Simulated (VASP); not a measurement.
Calculation: PBE GGA, VASP's PBE PAW potentials (set 64) (plane waves; VASP).

Input for VASP

### POSCAR
```
C36Si35
1
    4.6409808259    -8.0384148409     0.0000000000
    4.6409808259     8.0384148409     0.0000000000
    0.0000000000     0.0000000000    10.1276834094
Si C
35 36
Direct
  0.0000000000   0.0000000000   0.0000000000
  0.9986750000   0.9935190000   0.5028560000
  0.2200850000   0.1094860000   0.7476040000
  0.1122240000   0.2220930000   0.2523140000
  0.0000000000   0.3333330000   0.0000000000
  0.0001120000   0.3317480000   0.4965490000
  0.2230820000   0.4445960000   0.7455800000
  0.1111110000   0.5555560000   0.2501800000
  0.0000000000   0.6666670000   0.0000000000
  0.0000000000   0.6666670000   0.5000000000
  0.2222220000   0.7777780000   0.7501800000
  0.1111110000   0.8888890000   0.2501800000
  0.3333330000   0.0000000000   0.0000000000
  0.3302200000   0.9970740000   0.5002590000
  0.5555560000   0.1111110000   0.7501800000
  0.4475130000   0.2288710000   0.2499970000
  0.3333330000   0.3333330000   0.0000000000
  0.5599170000   0.4495750000   0.7540550000
  0.4407220000   0.5552200000   0.2473410000
  0.3333330000   0.6666670000   0.0000000000
  0.3382410000   0.6709830000   0.4989270000
  0.5555560000   0.7777780000   0.7501800000
  0.4444440000   0.8888890000   0.2501800000
  0.6666670000   0.0000000000   0.0000000000
  0.6666670000   0.0000000000   0.5000000000
  0.8888890000   0.1111110000   0.7501800000
  0.7777780000   0.2222220000   0.2501800000
  0.6666670000   0.3333330000   0.0000000000
  0.6704650000   0.3402420000   0.4953440000
  0.8888890000   0.4444440000   0.7501800000
  0.7777780000   0.5555560000   0.2501800000
  0.6666670000   0.6666670000   0.0000000000
  0.6722270000   0.6716700000   0.5003710000
  0.8888890000   0.7777780000   0.7501800000
  0.7777780000   0.8888890000   0.2501800000
  0.0000000000   0.0000000000   0.8121600000
  0.0000000000   0.0000000000   0.3121600000
  0.2158890000   0.1078640000   0.5628170000
  0.1111110000   0.2222220000   0.0632900000
  0.0000000000   0.3333330000   0.8121600000
  0.0000000000   0.3333330000   0.3121600000
  0.2258780000   0.4457540000   0.5672040000
  0.1111110000   0.5555560000   0.0632900000
  0.0000000000   0.6666670000   0.8121600000
  0.0000000000   0.6666670000   0.3121600000
  0.2222220000   0.7777780000   0.5632900000
  0.1111110000   0.8888890000   0.0632900000
  0.3333330000   0.0000000000   0.8121600000
  0.3333330000   0.0000000000   0.3121600000
  0.5555560000   0.1111110000   0.5632900000
  0.4444440000   0.2222220000   0.0632900000
  0.3324580000   0.3296280000   0.8096660000
  0.3273980000   0.3287610000   0.3157480000
  0.5506570000   0.4441300000   0.5625610000
  0.4444440000   0.5555560000   0.0632900000
  0.3333330000   0.6666670000   0.8121600000
  0.3333330000   0.6666670000   0.3121600000
  0.5555560000   0.7777780000   0.5632900000
  0.4444440000   0.8888890000   0.0632900000
  0.6666670000   0.0000000000   0.8121600000
  0.6666670000   0.0000000000   0.3121600000
  0.8888890000   0.1111110000   0.5632900000
  0.7777780000   0.2222220000   0.0632900000
  0.6666670000   0.3333330000   0.8121600000
  0.6666670000   0.3333330000   0.3121600000
  0.8888890000   0.4444440000   0.5632900000
  0.7777780000   0.5555560000   0.0632900000
  0.6666670000   0.6666670000   0.8121600000
  0.6666670000   0.6666670000   0.3121600000
  0.8888890000   0.7777780000   0.5632900000
  0.7777780000   0.8888890000   0.0632900000
```

**INCAR**
```
ALGO = Fast
EDIFF = 1E-5
EDIFFG = -0.03
ENCUT = 400
GGA = PE
IBRION = 2
ISIF = 2
ISMEAR = 0
ISPIN = 2
ISYM = 0
LASPH = .True.
LCHARG = .False.
LORBIT = 10
LREAL = Auto
LWAVE = .True.
MAGMOM = 71*0.0141
NELECT = 285.0
NELM = 100
NELMIN = 4
NSW = 60
NUPDOWN = 1
PREC = Normal
SIGMA = 0.05
SYSTEM = C36Si35
```

**KPOINTS**
```
Automatic mesh
0
Gamma
1 1 1
0 0 0
```

POTCAR, in this order: Si C (PBE.64 set). Program: vasp_gam.

The run wrote:

**OSZICAR**
```
...
RMM:   4    -0.513181126573E+03   -0.20914E-02   -0.28729E-02   733   0.337E-01    0.206E-01
RMM:   5    -0.513181805022E+03   -0.67845E-03   -0.54894E-03   774   0.144E-01    0.117E-01
RMM:   6    -0.513181857846E+03   -0.52824E-04   -0.89020E-04   755   0.640E-02    0.589E-02
RMM:   7    -0.513181885347E+03   -0.27501E-04   -0.23858E-04   714   0.332E-02    0.155E-02
RMM:   8    -0.513181891846E+03   -0.64991E-05   -0.56118E-05   576   0.161E-02
   7 F= -.51318189E+03 E0= -.51318189E+03  d E =-.167586E+00  mag=     1.0000
       N       E                     dE             d eps       ncg     rms          rms(c)
DAV:   1    -0.513182766534E+03   -0.88119E-03   -0.26805E-01   856   0.115E+00    0.148E-01
RMM:   2    -0.513183078121E+03   -0.31159E-03   -0.47514E-03   716   0.161E-01    0.694E-02
RMM:   3    -0.513183108037E+03   -0.29916E-04   -0.81124E-04   723   0.659E-02    0.431E-02
RMM:   4    -0.513183125214E+03   -0.17177E-04   -0.24730E-04   725   0.313E-02    0.238E-02
RMM:   5    -0.513183130737E+03   -0.55228E-05   -0.50331E-05   532   0.140E-02
   8 F= -.51318313E+03 E0= -.51318313E+03  d E =-.168825E+00  mag=     1.0000
       N       E                     dE             d eps       ncg     rms          rms(c)
DAV:   1    -0.513225635558E+03   -0.42510E-01   -0.14603E+01   754   0.862E+00    0.102E+00
RMM:   2    -0.513235718226E+03   -0.10083E-01   -0.21761E-01   716   0.109E+00    0.475E-01
RMM:   3    -0.513236384734E+03   -0.66651E-03   -0.37604E-02   719   0.456E-01    0.286E-01
RMM:   4    -0.513237827696E+03   -0.14430E-02   -0.10616E-02   729   0.217E-01    0.144E-01
RMM:   5    -0.513238053450E+03   -0.22575E-03   -0.22881E-03   776   0.913E-02    0.861E-02
RMM:   6    -0.513238072919E+03   -0.19470E-04   -0.36925E-04   738   0.420E-02    0.405E-02
RMM:   7    -0.513238088597E+03   -0.15678E-04   -0.10642E-04   698   0.218E-02    0.105E-02
RMM:   8    -0.513238089342E+03   -0.74513E-06   -0.23097E-05   459   0.105E-02
   9 F= -.51323809E+03 E0= -.51323809E+03  d E =-.549586E-01  mag=     1.0000
       N       E                     dE             d eps       ncg     rms          rms(c)
DAV:   1    -0.513238095988E+03   -0.73913E-05   -0.18841E-03   840   0.984E-02    0.127E-02
RMM:   2    -0.513238096284E+03   -0.29544E-06   -0.28247E-05   474   0.125E-02    0.562E-03
RMM:   3    -0.513238096079E+03    0.20486E-06   -0.46787E-06   422   0.516E-03    0.340E-03
RMM:   4    -0.513238096182E+03   -0.10304E-06   -0.10166E-06   314   0.239E-03
  10 F= -.51323810E+03 E0= -.51323810E+03  d E =-.549654E-01  mag=     1.0000
       N       E                     dE             d eps       ncg     rms          rms(c)
DAV:   1    -0.513251287233E+03   -0.13191E-01   -0.39498E+00   754   0.468E+00    0.528E-01
RMM:   2    -0.513254265101E+03   -0.29779E-02   -0.67532E-02   716   0.616E-01    0.254E-01
RMM:   3    -0.513254416884E+03   -0.15178E-03   -0.12930E-02   720   0.259E-01    0.157E-01
RMM:   4    -0.513254700326E+03   -0.28344E-03   -0.35622E-03   731   0.125E-01    0.855E-02
RMM:   5    -0.513254786330E+03   -0.86004E-04   -0.83221E-04   761   0.557E-02    0.456E-02
RMM:   6    -0.513254798797E+03   -0.12467E-04   -0.14930E-04   738   0.264E-02    0.220E-02
RMM:   7    -0.513254802430E+03   -0.36335E-05   -0.30641E-05   480   0.125E-02
  11 F= -.51325480E+03 E0= -.51325480E+03  d E =-.167062E-01  mag=     1.0000
       N       E                     dE             d eps       ncg     rms          rms(c)
DAV:   1    -0.513254980678E+03   -0.18188E-03   -0.40909E-02   824   0.476E-01    0.546E-02
RMM:   2    -0.513255008402E+03   -0.27725E-04   -0.68974E-04   716   0.621E-02    0.258E-02
RMM:   3    -0.513255008218E+03    0.18459E-06   -0.12777E-04   718   0.261E-02    0.160E-02
RMM:   4    -0.513255010573E+03   -0.23555E-05   -0.37086E-05   496   0.124E-02
  12 F= -.51325501E+03 E0= -.51325501E+03  d E =-.169144E-01  mag=     1.0000
       N       E                     dE             d eps       ncg     rms          rms(c)
DAV:   1    -0.513259628810E+03   -0.46206E-02   -0.10776E+00   746   0.253E+00    0.277E-01
RMM:   2    -0.513260284293E+03   -0.65548E-03   -0.18402E-02   716   0.320E-01    0.130E-01
RMM:   3    -0.513260217542E+03    0.66751E-04   -0.37149E-03   722   0.134E-01    0.724E-02
RMM:   4    -0.513260280039E+03   -0.62496E-04   -0.10252E-03   742   0.656E-02    0.408E-02
RMM:   5    -0.513260313253E+03   -0.33214E-04   -0.20064E-04   735   0.284E-02    0.212E-02
RMM:   6    -0.513260316514E+03   -0.32616E-05   -0.40835E-05   515   0.134E-02
  13 F= -.51326032E+03 E0= -.51326032E+03  d E =-.530594E-02  mag=     1.0000
       N       E                     dE             d eps       ncg     rms          rms(c)
DAV:   1    -0.513260318642E+03   -0.53897E-05   -0.22932E-04   792   0.373E-02    0.552E-03
RMM:   2    -0.513260318735E+03   -0.92285E-07   -0.42146E-06   413   0.512E-03    0.286E-03
RMM:   3    -0.513260318665E+03    0.69926E-07   -0.46282E-07   232   0.213E-03    0.157E-03
RMM:   4    -0.513260318677E+03   -0.12053E-07   -0.22174E-07   187   0.170E-03
  14 F= -.51326032E+03 E0= -.51326032E+03  d E =-.530810E-02  mag=     1.0000
       N       E                     dE             d eps       ncg     rms          rms(c)
DAV:   1    -0.513262182225E+03   -0.18636E-02   -0.31950E-01   768   0.135E+00    0.155E-01
RMM:   2    -0.513262455641E+03   -0.27342E-03   -0.56028E-03   716   0.176E-01    0.738E-02
RMM:   3    -0.513262492572E+03   -0.36931E-04   -0.11048E-03   723   0.756E-02    0.447E-02
RMM:   4    -0.513262522645E+03   -0.30073E-04   -0.29665E-04   746   0.360E-02    0.255E-02
RMM:   5    -0.513262530679E+03   -0.80339E-05   -0.60079E-05   549   0.152E-02
  15 F= -.51326253E+03 E0= -.51326253E+03  d E =-.221200E-02  mag=     1.0000
       N       E                     dE             d eps       ncg     rms          rms(c)
DAV:   1    -0.513262599040E+03   -0.76396E-04   -0.18123E-02   832   0.321E-01    0.380E-02
RMM:   2    -0.513262617819E+03   -0.18779E-04   -0.33295E-04   716   0.430E-02    0.191E-02
RMM:   3    -0.513262621475E+03   -0.36555E-05   -0.68537E-05   623   0.188E-02    0.120E-02
RMM:   4    -0.513262623713E+03   -0.22380E-05   -0.18595E-05   450   0.898E-03
  16 F= -.51326262E+03 E0= -.51326262E+03  d E =-.230504E-02  mag=     1.0000
       N       E                     dE             d eps       ncg     rms          rms(c)
DAV:   1    -0.513263442976E+03   -0.82150E-03   -0.20928E-01   735   0.110E+00    0.119E-01
RMM:   2    -0.513263579660E+03   -0.13668E-03   -0.33137E-03   716   0.136E-01    0.581E-02
RMM:   3    -0.513263596926E+03   -0.17266E-04   -0.69701E-04   722   0.589E-02    0.358E-02
RMM:   4    -0.513263621575E+03   -0.24648E-04   -0.20472E-04   742   0.285E-02    0.201E-02
RMM:   5    -0.513263626299E+03   -0.47245E-05   -0.37781E-05   490   0.119E-02
  17 F= -.51326363E+03 E0= -.51326363E+03  d E =-.100259E-02  mag=     1.0000
       N       E                     dE             d eps       ncg     rms          rms(c)
DAV:   1    -0.513263627401E+03   -0.58262E-05   -0.62787E-05   744   0.188E-02    0.559E-03
RMM:   2    -0.513263627747E+03   -0.34624E-06   -0.31257E-06   402   0.438E-03    0.360E-03
RMM:   3    -0.513263627812E+03   -0.64767E-07   -0.51842E-07   227   0.208E-03    0.211E-03
RMM:   4    -0.513263627873E+03   -0.61540E-07   -0.18271E-07   154   0.167E-03
  18 F= -.51326363E+03 E0= -.51326363E+03  d E =-.100416E-02  mag=     1.0000
       N       E                     dE             d eps       ncg     rms          rms(c)
DAV:   1    -0.513263903367E+03   -0.27556E-03   -0.96856E-02   732   0.751E-01    0.827E-02
RMM:   2    -0.513263985762E+03   -0.82395E-04   -0.17213E-03   716   0.984E-02    0.403E-02
RMM:   3    -0.513263986540E+03   -0.77755E-06   -0.34627E-04   725   0.412E-02    0.240E-02
RMM:   4    -0.513263993166E+03   -0.66264E-05   -0.98238E-05   662   0.202E-02
  19 F= -.51326399E+03 E0= -.51326399E+03  d E =-.365293E-03  mag=     1.0000
```

OUTCAR:
```
------------------------ aborting loop because EDIFF is reached ----------------------------------------
  FORCE on cell =-STRESS in cart. coord.  units (eV):
  Direction    XX          YY          ZZ          XY          YZ          ZX
  --------------------------------------------------------------------------------------
  Total       18.0807516     18.1528243      1.6111683      0.0050335     -0.0203320     -0.0002647
  in kB       38.3359967     38.4888101      3.4161049      0.0106723     -0.0431092     -0.0005612
  external PRESSURE =      26.7469706 kB  Pullay stress =       0.0000000 kB
  volume of cell :      755.65
      direct lattice vectors                 reciprocal lattice vectors
     4.640980826 -8.038414841  0.000000000     0.107735847 -0.062201318  0.000000000
     4.640980826  8.038414841  0.000000000     0.107735847  0.062201318  0.000000000
     0.000000000  0.000000000 10.127683409     0.000000000  0.000000000  0.098739263
  FREE ENERGIE OF THE ION-ELECTRON SYSTEM (eV)
  ---------------------------------------------------
  free  energy   TOTEN  =      -513.2639931661 eV

  energy  without entropy=     -513.2639931585  energy(sigma->0) =     -513.26399316

 total charge

# of ion       s       p       d       tot
------------------------------------------
    1        0.696   0.978   0.000   1.674
    2        0.700   0.986   0.000   1.686
    3        0.698   0.979   0.000   1.678
    4        0.698   0.985   0.000   1.682
    5        0.696   0.977   0.000   1.674
    6        0.700   0.985   0.000   1.686
    7        0.698   0.979   0.000   1.677
    8        0.698   0.967   0.000   1.665
    9        0.695   0.970   0.000   1.666
   10        0.697   0.966   0.000   1.663
   11        0.699   0.965   0.000   1.664
   12        0.698   0.968   0.000   1.665
   13        0.696   0.978   0.000   1.674
   14        0.700   0.986   0.000   1.686
   15        0.698   0.968   0.000   1.666
   16        0.698   0.985   0.000   1.682
   17        0.693   0.962   0.000   1.656
   18        0.698   0.979   0.000   1.677
   19        0.698   0.985   0.000   1.682
   20        0.696   0.977   0.000   1.674
   21        0.700   0.986   0.000   1.686
   22        0.698   0.968   0.000   1.666
   23        0.698   0.972   0.000   1.670
   24        0.697   0.972   0.000   1.669
   25        0.698   0.974   0.000   1.671
   26        0.698   0.968   0.000   1.666
   27        0.698   0.972   0.000   1.670
   28        0.696   0.977   0.000   1.674
   29        0.700   0.986   0.000   1.686
   30        0.699   0.965   0.000   1.664
   31        0.698   0.967   0.000   1.665
   32        0.696   0.978   0.000   1.674
   33        0.700   0.986   0.000   1.686
   34        0.699   0.965   0.000   1.664
   35        0.698   0.972   0.000   1.671
   36        0.826   1.729   0.000   2.555
   37        0.826   1.729   0.000   2.555
   38        0.858   1.647   0.000   2.505
   39        0.829   1.725   0.000   2.554
   40        0.826   1.728   0.000   2.555
   41        0.826   1.730   0.000   2.555
   42        0.858   1.647   0.000   2.505
   43        0.825   1.721   0.000   2.547
   44        0.824   1.724   0.000   2.548
   45        0.825   1.725   0.000   2.550
   46        0.836   1.699   0.000   2.536
   47        0.825   1.722   0.000   2.547
   48        0.826   1.729   0.000   2.555
   49        0.826   1.729   0.000   2.555
   50        0.829   1.726   0.000   2.554
   51        0.829   1.724   0.000   2.554
   52        0.827   1.713   0.000   2.540
   53        0.855   1.654   0.000   2.509
   54        0.858   1.647   0.000   2.505
   55        0.829   1.725   0.000   2.554
   56        0.826   1.728   0.000   2.555
   57        0.826   1.729   0.000   2.555
   58        0.829   1.726   0.000   2.555
   59        0.826   1.730   0.000   2.556
   60        0.824   1.727   0.000   2.551
   61        0.825   1.730   0.000   2.554
   62        0.829   1.726   0.000   2.555
   63        0.826   1.730   0.000   2.556
   64        0.826   1.729   0.000   2.555
   65        0.826   1.729   0.000   2.555
   66        0.836   1.700   0.000   2.536
   67        0.825   1.721   0.000   2.547
   68        0.826   1.729   0.000   2.555
   69        0.826   1.729   0.000   2.555
   70        0.836   1.700   0.000   2.536
   71        0.826   1.730   0.000   2.556
--------------------------------------------------
tot         54.327  95.899   0.000 150.226

 magnetization (x)

# of ion       s       p       d       tot
------------------------------------------
    1       -0.000  -0.001   0.000  -0.001
    2       -0.002  -0.001   0.000  -0.003
    3       -0.002  -0.004   0.000  -0.006
    4        0.003   0.007   0.000   0.009
    5       -0.000  -0.001   0.000  -0.001
    6       -0.002  -0.001   0.000  -0.003
    7       -0.002  -0.004   0.000  -0.006
    8       -0.000   0.000   0.000   0.000
    9        0.000   0.000   0.000   0.000
   10       -0.002  -0.002   0.000  -0.003
...
```
(Selected blocks of OUTCAR.)

File CONTCAR:
```
C36Si35
   1.00000000000000
     4.6409808258999998   -8.0384148408999998    0.0000000000000000
     4.6409808258999998    8.0384148408999998    0.0000000000000000
     0.0000000000000000    0.0000000000000000   10.1276834093999994
  Si              C
    35    36
Direct
     0.9992156035054286    0.9997818325814410    0.0003488706741447
     0.0015041956924390    0.0024274610097791    0.5003292183775570
     0.2217337185702324    0.1101970541975387    0.7499823699156425
     0.1097746142645859    0.2216607675437953    0.2500324152654345
     0.9992959466978403    0.3328977391406701    0.0003441967639012
     0.0015996561532666    0.3325296455365123    0.5002714662725196
     0.2218739328574553    0.4448990019985204    0.7498802449018108
     0.1111935382474148    0.5555185190782754    0.2513432699449338
     0.0000211969886177    0.6667345402959700    0.9999667466711899
     0.9999871606636141    0.6667059997751058    0.5012962358509564
     0.2227160705277268    0.7780618360501405    0.7498733698435718
     0.1111670013622621    0.8892203487540317    0.2513631265510713
     0.3337966713355863    0.9997993262376821    0.0003526789508590
     0.3341933567877423    0.0024780337650549    0.5003200018290399
     0.5553220267931692    0.1114561170106767    0.7512199647621468
     0.4450337921484528    0.2216556937956495    0.2501122566049945
     0.3332865104675614    0.3333299023192325    0.0004030246416460
     0.5564104187363025    0.4449208134677256    0.7499662635923127
     0.4450210470010629    0.5569043852323042    0.2500042795777972
     0.3338686750262166    0.6674862079143332    0.0003313657181051
     0.3341897390747697    0.6651431021978458    0.5002950216841274
     0.5553453767123406    0.7773458875091518    0.7511847221424559
     0.4445652973073482    0.8890758489660161    0.2512095273185040
     0.6666648526115074    0.0000948908603678    0.0004365223232645
     0.6666571797001442    0.0000903841076421    0.5012488207550851
     0.8894192608832714    0.1113976415773626    0.7511990037732031
     0.7776845080108603    0.2222260708920472    0.2512233248274062
     0.6668888599257130    0.3329309978356144    0.0003417572055713
     0.6642718919766560    0.3325858708318261    0.5003191507675879
     0.8887044410085010    0.4440268201994150    0.7498766596701468
     0.7774946600789476    0.5555631258976909    0.2513644807128502
     0.6668995823821432    0.6675079563985430    0.0003452425970319
     0.6642348051489471    0.6651794128136900    0.5003081757028430
     0.8886375613643119    0.7780420996635476    0.7498773082365620
     0.7776223817827648    0.8890808600325090    0.2511985486824316
     0.9992937298820840    0.9997850565257786    0.8139813369550568
     0.9996184773602524    0.0002024197377211    0.3125518321175645
     0.2101752092475815    0.0871598043357839    0.5687929625179606
     0.1093360869619327    0.2213583440228098    0.0600067995620172
     0.9993890327056795    0.3329468308217480    0.8139241529285957
     0.9996616756154640    0.3329590017542571    0.3125396510751834
     0.2103659619192401    0.4564245895848797    0.5686853812873197
     0.1111299874824159    0.5556524361106351    0.0617465044766903
     0.0000271735288724    0.6666994577226513    0.8121880825490312
     0.9999495265056333    0.6667562172412081    0.3132481311760998
     0.2234260583906979    0.7784244291122375    0.5608693102829778
     0.1110664197179187    0.8889141525636008    0.0618114605912727
     0.3337932422196815    0.9998003522506343    0.8139720194195285
     0.3337227135342903    0.0002525014795035    0.3125823137258543
     0.5556926981715253    0.1110614707242489    0.5619442974048684
     0.4452818376303161    0.2213894898756587    0.0600370042959433
     0.3333344105754806    0.3333194615536225    0.8120311393626675
     0.3332655892297827    0.3334159732577243    0.2863968357929860
     0.5794091538101264    0.4564472026769397    0.5687506316318919
     0.4453022987258252    0.5573357138449467    0.0599934278456896
     0.3338010736829559    0.6673686702502224    0.8139171216860172
     0.3337470148372060    0.6670873233707882    0.3125278817070979
     0.5557001335413769    0.7781625396888786    0.5619349321351816
     0.4448545415194857    0.8891746596957930    0.0625746127590963
     0.6666817381306636    0.0000830056250717    0.8129265582740142
     0.6666088504803523    0.0001294323436091    0.3134992119868727
     0.8886088601238263    0.1110303515704516    0.5619318129305666
     0.7775771607682822    0.2219202293400487    0.0625579809439884
     0.6669472950398644    0.3329870177717528    0.8139700434987961
     0.6664677548203419    0.3330264636993976    0.3125636010615308
     0.8883140557850004    0.4432912335730561    0.5608569676213555
     0.7778016472653769    0.5556918684140317    0.0617867541105702
     0.6668890796475615    0.6673908858798051    0.8139710139103482
     0.6664422922075280    0.6670814154077902    0.3125467771436041
     0.8882638108772438    0.7783683909437386    0.5608776349838853
     0.7775228762629014    0.8891624117412509    0.0625971871391915
```

At this cut-off the stress carries a Pulay error, which pulls relaxed volumes low. The cell is charged, with a uniform compensating background. The supercell is sampled at Γ alone, which is coarse: total energies, pressure and levels can be off, energies of defects by several tenths of an eV.

The cell is a supercell with a defect, built from SiC (4h): vac_Si, charge -1. NUPDOWN = 1 holds it in a doublet (S = 1/2), whereas the ground state of this negative silicon vacancy is a quartet (S = 3/2). The energy and relaxed geometry here are thus those of an excited low-spin state, not of the ground state.
